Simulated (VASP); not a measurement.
Consider the following.

```
CELL_PARAMETERS angstrom
      3.38181     0.00000     0.00000
      0.00000     3.38181     0.00000
      0.00000     0.00000    24.82885
ATOMIC_POSITIONS crystal
  Cd 0.00000 0.50000 0.35586
  Cd 0.50000 0.00000 0.45154
  Cd 0.00000 0.50000 0.54846
  Cd 0.50000 0.00000 0.64414
  O  0.00000 0.50000 0.45184
  O  0.50000 0.00000 0.35543
  O  0.00000 0.50000 0.64457
  O  0.50000 0.00000 0.54816
```

The numbers are results of PBE GGA, VASP's PBE PAW potentials (set 64) (plane waves; VASP 6.6.1), not measurements. Numerical set-up: PREC = Normal, 450 eV cut-off, 6×6×1 Γ-centred mesh, Gaussian smearing of 0.050 eV, potentials Cd O.

Task: Estimate the energy per atom (σ→0), band gap (on the k-mesh) with the smallest direct gap where there is one.

Result: 
| Quantity | Result |
|---|---|
| band gap (on the k-mesh) | none (metal, semimetal or under 0.01 eV) |
| energy per atom (σ→0) | -3.768 eV/atom |

Total energies compare only between runs with the same potentials, cut-off and functional.

The cell is a thin slab with vacuum, built from CdO (rock salt): (100) face.
